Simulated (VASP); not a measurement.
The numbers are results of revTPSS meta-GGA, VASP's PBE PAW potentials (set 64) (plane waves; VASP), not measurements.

A VASP calculation is set up with these files.

**INCAR**
```
SYSTEM = ZnSe
PREC = Accurate; ENCUT = 520; LREAL = .FALSE.
LASPH = .TRUE.
EDIFF = 1E-7; NELM = 100; ALGO = Normal
LMAXMIX = 4; LMIXTAU = .TRUE.
ISMEAR = 0; SIGMA = 0.05
METAGGA = RTPSS
ISIF = 2
LWAVE = .FALSE.; LCHARG = .FALSE.
```

### KPOINTS
```
Automatic mesh
0
Gamma
8 8 8
0 0 0
```

File POSCAR:
```
ZnSe
4.0010180
  0.0000000000   0.7071067077   0.7071067077
  0.7071067077   0.0000000000   0.7071067077
  0.7071067077   0.7071067077   0.0000000000
Zn Se
1 1
Direct
  0.0000000000   0.0000000000   0.0000000000
  0.2500000000   0.2500000000   0.2500000000
```

POTCAR, in this order: Zn Se (PBE.64 set). Program: vasp_std.

Output of the run:

File OUTCAR:
```
 ion  position               nearest neighbor table
   1  0.000  0.000  0.000-   2 2.45   2 2.45   2 2.45   2 2.45
   2  0.250  0.250  0.250-   1 2.45   1 2.45   1 2.45   1 2.45
  LATTYP: Found a face centered cubic cell.
 ALAT       =     5.6582933310
 Subroutine PRICEL returns:
 Original cell was already a primitive cell.
 Subroutine GETGRP returns: Found 24 space group operations
The static configuration has the point symmetry T_d .
The dynamic configuration has the point symmetry T_d .
 Subroutine INISYM returns: Found 24 space group operations
 Subroutine IBZKPT returns following result:
 Found     29 irreducible k-points:

 Following reciprocal coordinates:
            Coordinates               Weight
  0.000000  0.000000  0.000000      1.000000
  0.125000  0.000000  0.000000      8.000000
  0.250000  0.000000  0.000000      8.000000
  0.375000  0.000000  0.000000      8.000000
  0.500000  0.000000  0.000000      4.000000
  0.125000  0.125000  0.000000      6.000000
  0.250000  0.125000  0.000000     24.000000
  0.375000  0.125000  0.000000     24.000000
  0.500000  0.125000  0.000000     24.000000
 -0.375000  0.125000  0.000000     24.000000
 -0.250000  0.125000  0.000000     24.000000
 -0.125000  0.125000  0.000000     12.000000
  0.250000  0.250000  0.000000      6.000000
  0.375000  0.250000  0.000000     24.000000
  0.500000  0.250000  0.000000     24.000000
 -0.375000  0.250000  0.000000     24.000000
 -0.250000  0.250000  0.000000     12.000000
  0.375000  0.375000  0.000000      6.000000
  0.500000  0.375000  0.000000     24.000000
 -0.375000  0.375000  0.000000     12.000000
  0.500000  0.500000  0.000000      3.000000
  0.375000  0.250000  0.125000     24.000000
  0.500000  0.250000  0.125000     48.000000
 -0.375000  0.250000  0.125000     24.000000
  0.500000  0.375000  0.125000     24.000000
 -0.375000  0.375000  0.125000     48.000000
 -0.250000  0.375000  0.125000     24.000000
 -0.375000  0.500000  0.125000     12.000000
 -0.250000  0.500000  0.250000      6.000000
   k-points           NKPTS =     29   k-points in BZ     NKDIM =     29   number of bands    NBANDS=     13
   number of dos      NEDOS =    301   number of ions     NIONS =      2
   total plane-waves  NPLWV =  27000
   dimension x,y,z NGX =    30 NGY =   30 NGZ =   30
   dimension x,y,z NGXF=    60 NGYF=   60 NGZF=   60
   ions per type =               1   1
   PREC   = accura    normal or accurate (medium, high low for compatibility)
   ISTART =      0    job   : 0-new  1-cont  2-samecut
   ICHARG =      2    charge: 1-file 2-atom 10-const
   ISPIN  =      1    spin polarized calculation?
   LNONCOLLINEAR =      F non collinear calculations
   LSORBIT =      F    spin-orbit coupling
   INIWAV =      1    electr: 0-lowe 1-rand  2-diag
   ENCUT  =  520.0 eV  38.22 Ry    6.18 a.u.   7.44  7.44  7.44*2*pi/ulx,y,z
   NELM   =    100;   NELMIN=  2; NELMDL= -5     # of ELM steps
   EDIFF  = 0.1E-06   stopping-criterion for ELM
   LREAL  =      F    real-space projection
   NLSPLINE    = F    spline interpolate recip. space projectors
   LMAXMIX     =    4 max onsite mixed and CHGCAR
   VOSKOWN=      0    Vosko Wilk Nusair interpolation
   EDIFFG = 0.1E-05   stopping-criterion for IOM
   NSW    =      0    number of steps for IOM
   NBLOCK =      1;   KBLOCK =      1    inner block; outer block
   IBRION =     -1    ionic relax: 0-MD 1-quasi-New 2-CG
   NFREE  =      0    steps in history (QN), initial steepest desc. (CG)
   ISIF   =      2    stress and relaxation
   ISYM   =      2    0-nonsym 1-usesym 2-fastsym
   TEIN   =    0.0    initial temperature
   TEBEG  =    0.0;   TEEND  =   0.0 temperature during run
   SMASS  =  -3.00    Nose mass-parameter (am)
...
```

**OSZICAR**
```
       N       E                     dE             d eps       ncg     rms          rms(c)
DAV:   1     0.996006584041E+02    0.99601E+02   -0.95505E+03   754   0.167E+03
DAV:   2     0.101804965991E+02   -0.89420E+02   -0.85920E+02   784   0.290E+02
DAV:   3     0.437426369929E+01   -0.58062E+01   -0.57685E+01   974   0.766E+01
DAV:   4     0.431576832788E+01   -0.58495E-01   -0.58481E-01   799   0.790E+00
DAV:   5     0.431545473374E+01   -0.31359E-03   -0.31359E-03   924   0.604E-01    0.551E+00
DAV:   6     0.653824366158E+01    0.22228E+01   -0.48833E+00   799   0.511E+01    0.360E+00
DAV:   7     0.662233232334E+01    0.84089E-01   -0.65372E-01   829   0.903E+00    0.223E+00
DAV:   8     0.671328821228E+01    0.90956E-01   -0.25590E-01   754   0.809E+00    0.843E-01
DAV:   9     0.665481143295E+01   -0.58477E-01   -0.65722E+03   754   0.186E+05    0.364E-01
DAV:  10     0.663304549076E+01   -0.21766E-01   -0.42600E-01   754   0.887E+00    0.212E-01
DAV:  11     0.659111153979E+01   -0.41934E-01   -0.16278E+01   754   0.529E+02    0.125E-01
DAV:  12     0.660383336409E+01    0.12722E-01   -0.14329E+02   754   0.389E+03    0.107E-01
DAV:  13     0.656339660241E+01   -0.40437E-01   -0.35265E-01   754   0.853E+00    0.157E-01
DAV:  14     0.656267312982E+01   -0.72347E-03   -0.21342E-03   794   0.549E-01    0.579E-02
DAV:  15     0.656224226200E+01   -0.43087E-03   -0.80906E-04   792   0.587E-01    0.615E-02
DAV:  16     0.656175621961E+01   -0.48604E-03   -0.13802E-04   814   0.208E-01    0.359E-02
DAV:  17     0.656191608996E+01    0.15987E-03   -0.38489E-05   754   0.103E-01    0.137E-02
DAV:  18     0.656171315178E+01   -0.20294E-03   -0.25882E-05   769   0.914E-02    0.169E-02
DAV:  19     0.656167583312E+01   -0.37319E-04   -0.80276E-06   769   0.432E-02    0.152E-02
DAV:  20     0.656170368652E+01    0.27853E-04   -0.37709E-06   799   0.248E-02    0.573E-03
DAV:  21     0.656170303378E+01   -0.65273E-06   -0.32291E-07   874   0.605E-03    0.316E-03
DAV:  22     0.656170301977E+01   -0.14012E-07   -0.17559E-07   770   0.720E-03
   1 F= 0.65617030E+01 E0= 0.65617030E+01  d E =-.115300E-15
```

### OUTCAR
```
------------------------ aborting loop because EDIFF is reached ----------------------------------------
  FORCE on cell =-STRESS in cart. coord.  units (eV):
  Direction    XX          YY          ZZ          XY          YZ          ZX
  --------------------------------------------------------------------------------------
  Total       -0.0182153     -0.0182153     -0.0182153     -0.0000000      0.0000000      0.0000000
  in kB       -0.6443927     -0.6443927     -0.6443927     -0.0000000      0.0000000      0.0000000
  external PRESSURE =      -0.6443927 kB  Pullay stress =       0.0000000 kB
  volume of cell :       45.29
      direct lattice vectors                 reciprocal lattice vectors
     0.000000000  2.829146666  2.829146666    -0.176731735  0.176731735  0.176731735
     2.829146666  0.000000000  2.829146666     0.176731735 -0.176731735  0.176731735
     2.829146666  2.829146666  0.000000000     0.176731735  0.176731735 -0.176731735
  FREE ENERGIE OF THE ION-ELECTRON SYSTEM (eV)
  ---------------------------------------------------
  free  energy   TOTEN  =         6.5617030198 eV

  energy  without entropy=        6.5617030198  energy(sigma->0) =        6.56170302
```
(Selected blocks of OUTCAR.)

The compound is ZnSe in the zinc blende structure. It was relaxed first.
